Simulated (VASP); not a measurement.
# CdO3 (P6_3/mmc) in VASP: relaxation of cell and atoms with PBE

Aim: the relaxation of cell and atoms of CdO3 with PBE.

Everything below comes from runs of VASP 6.6.1. Logs are shortened: lines on timing, memory, paths and dates and some standing lists are left out, and cuts for length are marked.

## 1. The cell of the first run

Symmetry: P6_3/mmc, No. 194, hexagonal system. The conventional cell has a = 4.627 Å, b = 4.627 Å, c = 4.997 Å, α = 90.00°, β = 90.00°, γ = 120.00°. Within 3.1 Å of Cd (site symmetry -6m2) lie 12 O at 2.32 to 2.75 Å. O (site symmetry mm2) has 4 O at 1.97 to 2.65 Å and 4 Cd at 2.32 to 2.75 Å within 2.8 Å.

## 2. Relaxation of cell and atoms, PBE

Input file INCAR:

```
SYSTEM = CdO3
PREC = Accurate ; ENCUT = 600
EDIFF = 1E-7 ; ISMEAR = 0
SIGMA = 0.1 ; LREAL = .False.
LASPH = .True. ; NELM = 120
ALGO = Normal ; ISIF = 3
LWAVE = .False. ; LCHARG = .False.
GGA = PE ; IBRION = 2
NSW = 100 ; EDIFFG = -0.01
GGA_COMPAT = .False. ; NELMIN = 4
```

Input file KPOINTS:

```
Automatic mesh
0
Gamma
  9 9 8
  0 0 0
```

Input file POSCAR:

```
CdO3
1.0
    4.6265365679      0.0000000000      0.0000000000
   -2.3132682839      4.0066981993      0.0000000000
    0.0000000000      0.0000000000      4.9973167862
Cd O
2 6
Direct
    0.3333333333      0.6666666667      0.2500000000
    0.6666666667      0.3333333333      0.7500000000
    0.8088806806      0.6177613612      0.2500000000
    0.1911193194      0.8088806806      0.7500000000
    0.3822386388      0.1911193194      0.2500000000
    0.1911193194      0.3822386388      0.7500000000
    0.8088806806      0.1911193194      0.2500000000
    0.6177613612      0.8088806806      0.7500000000
```

Potentials or basis: VASP PAW PBE potentials, release 64 (Cd_sv_GW, O).

Command:

```
$ cat potpaw_PBE.64/Cd_sv_GW/POTCAR potpaw_PBE.64/O/POTCAR > POTCAR
$ mpirun -np 1 vasp_std > vasp.out
```

OUTCAR:

```text
SYSTEM = CdO3
   PREC = Accurate
   ENCUT = 600
   EDIFF = 1E-7
   ISMEAR = 0
   LREAL = .False.
   LASPH = .True.
   NELM = 120
   ISIF = 3
   GGA = PE
   IBRION = 2
   NSW = 100
   EDIFFG = -0.01
   NELMIN = 4

 ion  position               nearest neighbor table
   1  0.333  0.667  0.250-
   2  0.667  0.333  0.750-
   3  0.809  0.618  0.250-
   4  0.191  0.809  0.750-
   5  0.382  0.191  0.250-
   6  0.191  0.382  0.750-
   7  0.809  0.191  0.250-
   8  0.618  0.809  0.750-

  LATTYP: Found a hexagonal cell.
 ALAT       =     4.6265365679
 C/A-ratio  =     1.0801420702

  Lattice vectors:

 A1 = (   4.6265365679,   0.0000000000,   0.0000000000)
 A2 = (  -2.3132682839,   4.0066981993,   0.0000000000)
 A3 = (   0.0000000000,   0.0000000000,   4.9973167862)

Analysis of symmetry for initial positions (statically):
=====================================================================
 Subroutine PRICEL returns:
 Original cell was already a primitive cell.

 Routine SETGRP: Setting up the symmetry group for a
 hexagonal supercell.

 Subroutine GETGRP returns: Found 24 space group operations
 (whereof 12 operations were pure point group operations)
 out of a pool of 24 trial point group operations.

The static configuration has the point symmetry D_3d.
 The point group associated with its full space group is D_6h.

Analysis of symmetry for dynamics (positions and initial velocities):
=====================================================================
 Subroutine PRICEL returns:
 Original cell was already a primitive cell.

 Routine SETGRP: Setting up the symmetry group for a
 hexagonal supercell.

 Subroutine GETGRP returns: Found 24 space group operations
 (whereof 12 operations were pure point group operations)
 out of a pool of 24 trial point group operations.

The dynamic configuration has the point symmetry D_3d.
 The point group associated with its full space group is D_6h.

 Subroutine INISYM returns: Found 24 space group operations
 (whereof 12 operations are pure point group operations),
 and found     1 'primitive' translations

----------------------------------------------------------------------------------------

                                     Primitive cell

  volume of cell :      92.6359

  direct lattice vectors                    reciprocal lattice vectors
     4.626536568  0.000000000  0.000000000     0.216144406  0.124791031  0.000000000
    -2.313268284  4.006698199  0.000000000     0.000000000  0.249582062  0.000000000
     0.000000000  0.000000000  4.997316786     0.000000000  0.000000000  0.200107386

  length of vectors
     4.626536568  4.626536568  4.997316786     0.249582062  0.249582062  0.200107386

  position of ions in fractional coordinates (direct lattice)
     0.333333333  0.666666667  0.250000000
     0.666666667  0.333333333  0.750000000
     0.808880681  0.617761361  0.250000000
     0.191119319  0.808880681  0.750000000
     0.382238639  0.191119319  0.250000000
     0.191119319  0.382238639  0.750000000
     0.808880681  0.191119319  0.250000000
     0.617761361  0.808880681  0.750000000

  ion indices of the primitive-cell ions
   primitive index   ion index
                 1           1
                 2           2
                 3           3
                 4           4
                 5           5
                 6           6
                 7           7
                 8           8

----------------------------------------------------------------------------------------

 KPOINTS: Automatic mesh

Automatic generation of k-mesh.
 Grid dimensions read from file:
 generate k-points for:    9    9    8

 Generating k-lattice:

  Cartesian coordinates                     Fractional coordinates (reciprocal lattice)
     0.024016045  0.013865670  0.000000000     0.111111111  0.000000000  0.000000000
     0.000000000  0.027731340  0.000000000     0.000000000  0.111111111  0.000000000
     0.000000000  0.000000000  0.025013423     0.000000000  0.000000000  0.125000000

  Length of vectors
     0.027731340  0.027731340  0.025013423

  Shift w.r.t. Gamma in fractional coordinates (k-lattice)
     0.000000000  0.000000000  0.000000000

 Subroutine IBZKPT returns following result:
 ===========================================

 Found     60 irreducible k-points:

 Following reciprocal coordinates:
            Coordinates               Weight
  0.000000  0.000000  0.000000      1.000000
  0.111111  0.000000  0.000000      6.000000
  0.222222  0.000000  0.000000      6.000000
  0.333333  0.000000  0.000000      6.000000
  0.444444  0.000000  0.000000      6.000000
  0.111111  0.111111  0.000000      6.000000
[... 16 lines left out ...]
  0.333333  0.222222  0.125000     24.000000
  0.333333  0.333333  0.125000      4.000000
 [... further k-points ...]
   k-points           NKPTS =     60   k-points in BZ     NKDIM =     60   number of bands    NBANDS=     45
   number of dos      NEDOS =    301   number of ions     NIONS =      8
   total plane-waves  NPLWV =  64000
   dimension x,y,z NGX =    40 NGY =   40 NGZ =   40
   dimension x,y,z NGXF=    80 NGYF=   80 NGZF=   80
   ions per type =               2   6
   NGX,Y,Z   is equivalent  to a cutoff of  14.37, 14.37, 13.31 a.u.
   NGXF,Y,Z  is equivalent  to a cutoff of  28.75, 28.75, 26.61 a.u.
 SYSTEM =  CdO3
   PREC   = accura    normal or accurate (medium, high low for compatibility)
   ISTART =      0    job   : 0-new  1-cont  2-samecut
   ICHARG =      2    charge: 1-file 2-atom 10-const
   ISPIN  =      1    spin polarized calculation?
   LNONCOLLINEAR =      F non collinear calculations
   LSORBIT =      F    spin-orbit coupling
   LASPH  =      T    aspherical Exc in radial PAW
   ENCUT  =  600.0 eV  44.10 Ry    6.64 a.u.   9.24  9.24  9.98*2*pi/ulx,y,z
   NELM   =    120;   NELMIN=  4; NELMDL= -5     # of ELM steps
   EDIFF  = 0.1E-06   stopping-criterion for ELM
   LREAL  =      F    real-space projection
   EDIFFG = -.1E-01   stopping-criterion for IOM
   NSW    =    100    number of steps for IOM
   IBRION =      2    ionic relax: 0-MD 1-quasi-New 2-CG
   NFREE  =      1    steps in history (QN), initial steepest desc. (CG)
   ISIF   =      3    stress and relaxation
   ISYM   =      2    0-nonsym 1-usesym 2-fastsym
   POTIM  = 0.5000    time-step for ionic-motion
   TEBEG  =    0.0;   TEEND  =   0.0 temperature during run
   PSTRESS=    0.0 pullay stress
   NELECT =      76.0000    total number of electrons
   NUPDOWN=      -1.0000    fix difference up-down
   EMIN   =  10.00;   EMAX   =-10.00  energy-range for DOS
   EFERMI =   0.00;   METHOD = LEGACY
   ISMEAR =     0;   SIGMA  =   0.10  broadening in eV -4-tet -1-fermi 0-gaus
   EFERMI_NEDOS =   21; number of points for ismear=-14 and -15
   IALGO  =     38    algorithm
   IMIX   =      4    mixing-type and parameters
     AMIX     =   0.40;   BMIX     =  1.00
     AMIX_MAG =   1.60;   BMIX_MAG =  1.00
  volume/ion in A,a.u.               =      11.58        78.14
  Fermi-wavevector in a.u.,A,eV,Ry     =   1.532567  2.896132 31.956850  2.348762
  Thomas-Fermi vector in A             =   2.639755
   LORBIT       =      0    0 simple, 1 ext, 2 COOP (PROOUT), +10 PAW based schemes
   GGA     = PE    functional components
   LHFCALC =     F    Hartree Fock is set to
   AEXX    =    0.0000 exact exchange contribution
   IVDW    =     0    specifies the selected vdW correction
   LEPSILON=     F    determine dielectric tensor
   LRPA    =     F    only Hartree local field effects (RPA)
 conjugate gradient relaxation of ions
 non-spin polarized calculation
 Gauss-broadening in eV      SIGMA  =   0.10
  energy-cutoff  :      600.00
  volume of cell :       92.64
 maximum number of plane-waves:      3122
 NGX is ok and might be reduce to    40
   NGX = 19   NGY = 19   NGZ = 19

--------------------------------------- Ionic step        1  -------------------------------------------

 number of electron      76.0000001 magnetization

 Free energy of the ion-electron system (eV)
  ---------------------------------------------------
  ext. energy  EPLUGINS =         0.00000000
  ---------------------------------------------------
  free energy    TOTEN  =       -25.83117115 eV

  energy without entropy =      -25.77139824  energy(sigma->0) =      -25.80128469

------------------------ aborting loop because EDIFF is reached ----------------------------------------

  FORCE on cell =-STRESS in cart. coord.  units (eV):
  Direction    XX          YY          ZZ          XY          YZ          ZX
  --------------------------------------------------------------------------------------
  -------------------------------------------------------------------------------------
  Total       -0.4269028     -0.4269028     -0.0644781     -0.0000000      0.0000000      0.0000000
  in kB       -7.3834622     -7.3834622     -1.1151759     -0.0000000      0.0000000      0.0000000
  external PRESSURE =      -5.2940334 kB  Pullay stress =       0.0000000 kB
[... 107 lines left out ...]
  FREE ENERGIE OF THE ION-ELECTRON SYSTEM (eV)
  ---------------------------------------------------
  free  energy   TOTEN  =       -25.8323916303 eV

  energy  without entropy=      -25.7732577236  energy(sigma->0) =      -25.80282468

[... ionic steps 4 to 8 ...]

--------------------------------------- Ionic step        9  -------------------------------------------

 number of electron      76.0000002 magnetization

------------------------ aborting loop because EDIFF is reached ----------------------------------------

  FORCE on cell =-STRESS in cart. coord.  units (eV):
  Direction    XX          YY          ZZ          XY          YZ          ZX
  --------------------------------------------------------------------------------------
  -------------------------------------------------------------------------------------
  Total       -0.1999004     -0.1999004      0.0104437     -0.0000000      0.0000000      0.0000000
  in kB       -3.4702885     -3.4702885      0.1813034     -0.0000000      0.0000000      0.0000000
  external PRESSURE =      -2.2530912 kB  Pullay stress =       0.0000000 kB
[... 69 lines left out ...]
  energy  without entropy=      -25.7755430555  energy(sigma->0) =      -25.80607930

--------------------------------------- Ionic step       11  -------------------------------------------

 number of electron      76.0000001 magnetization

 Free energy of the ion-electron system (eV)
  ---------------------------------------------------
  ext. energy  EPLUGINS =         0.00000000
  ---------------------------------------------------
  free energy    TOTEN  =       -25.83673124 eV

  energy without entropy =      -25.77558767  energy(sigma->0) =      -25.80615946

 E-fermi :   2.7325     XC(G=0): -11.2582

 val. band max:        2.7277175023   @ k =   0.4444   0.0000   0.5000
 cond. band min:       2.7424046186   @ k =   0.0000   0.0000   0.3750
 fundamental gap:      0.0146871163
 Fermi energy:         2.7325241514

 k-point     1 :       0.0000    0.0000    0.0000
  band No.  band energies     occupation
      1     -97.9646      2.00000
      2     -97.9645      2.00000
      3     -59.0545      2.00000
      4     -59.0521      2.00000
      5     -59.0444      2.00000
      6     -59.0444      2.00000
[... 1141 lines left out ...]
     44       8.8992      0.00000
     45      12.3019      0.00000

 [... further k-points ...]
[... 5 lines left out ...]
  --------------------------------------------------------------------------------------
  -------------------------------------------------------------------------------------
  Total        0.0355466      0.0355466      0.0436370      0.0000000      0.0000000     -0.0000000
  in kB        0.6177625      0.6177625      0.7583661      0.0000000      0.0000000     -0.0000000
  external PRESSURE =       0.6646304 kB  Pullay stress =       0.0000000 kB
[... 23 lines left out ...]
  FREE ENERGIE OF THE ION-ELECTRON SYSTEM (eV)
  ---------------------------------------------------
  free  energy   TOTEN  =       -25.8367312405 eV

  energy  without entropy=      -25.7755876744  energy(sigma->0) =      -25.80615946

 reached required accuracy - stopping structural energy minimisation
```

It took 23 min on 1 thread of AMD EPYC 9R45 (Zen 5), shared host; peak memory 0.43 GiB.

What came out:

* Free energy: -25.8367 eV
* Relaxed volume: 11.52 Å³/atom
* Relaxed cell: a = 4.581 Å, b = 4.581 Å, c = 5.072 Å, α = 90.00°, β = 90.00°, γ = 120.00°
* Space group after relaxing (to 0.1 Å): P6_3/mmc (No. 194)
* Energy gained by relaxing: 0.7 meV/atom
* Ionic steps: 11
* Pressure after relaxing: 0.1 GPa
* Largest force after relaxing: 0.005 eV/Å
* Band gap on the k mesh: zero (bands 38 and 39 overlap by 0.44 eV)

Forces on the atoms (eV/Å):
```
Cd   0.000  0.000  0.000
Cd   0.000  0.000  0.000
O    0.000  0.005  0.000
O   -0.004  0.002  0.000
O   -0.004 -0.002  0.000
O    0.000 -0.005  0.000
O    0.004 -0.002  0.000
O    0.004  0.002  0.000
```

The path:
```csv
step,energy change (eV),largest force (eV/Å),pressure (GPa),volume (Å³)
1,0.0000,0.0228,-0.53,92.64
2,-0.0012,0.0544,0.14,92.12
3,-0.0012,0.0557,0.17,92.10
4,-0.0022,0.0403,0.16,92.02
5,-0.0036,0.0064,0.17,91.83
6,-0.0026,0.0506,0.24,91.45
7,-0.0038,0.0129,0.18,91.71
8,-0.0046,0.0150,0.01,91.95
9,-0.0052,0.0177,-0.23,92.29
10,-0.0054,0.0182,0.23,92.14
11,-0.0056,0.0050,0.07,92.19
```

Final structure:
```
Cd O
1.0
     4.58139    0.00000    0.00000
    -2.29070    3.96760    0.00000
     0.00000    0.00000    5.07179
Cd O
2 6
Cartesian
  0.0000 2.6451 1.2679
  2.2907 1.3225 3.8038
  2.2907 2.4709 1.2679
  -0.9945 3.2193 3.8038
  1.2962 0.7483 1.2679
  0.0000 1.4967 3.8038
  3.2852 0.7483 1.2679
  0.9945 3.2193 3.8038
```

Levels at points of the mesh, in eV from the Fermi level:
```
           k point  band 35  band 36  band 37  band 38  band 39  band 40  band 41  band 42
(0.00, 0.00, 0.00)    -0.33    -0.33    -0.08     0.22     1.35     1.35     1.39     1.39
(0.00, 0.00, 0.50)    -0.71    -0.71     0.07     0.07     1.37     1.37     1.37     1.37
```

Caveat: semilocal functionals underestimate gaps, and a narrow one can read as zero.
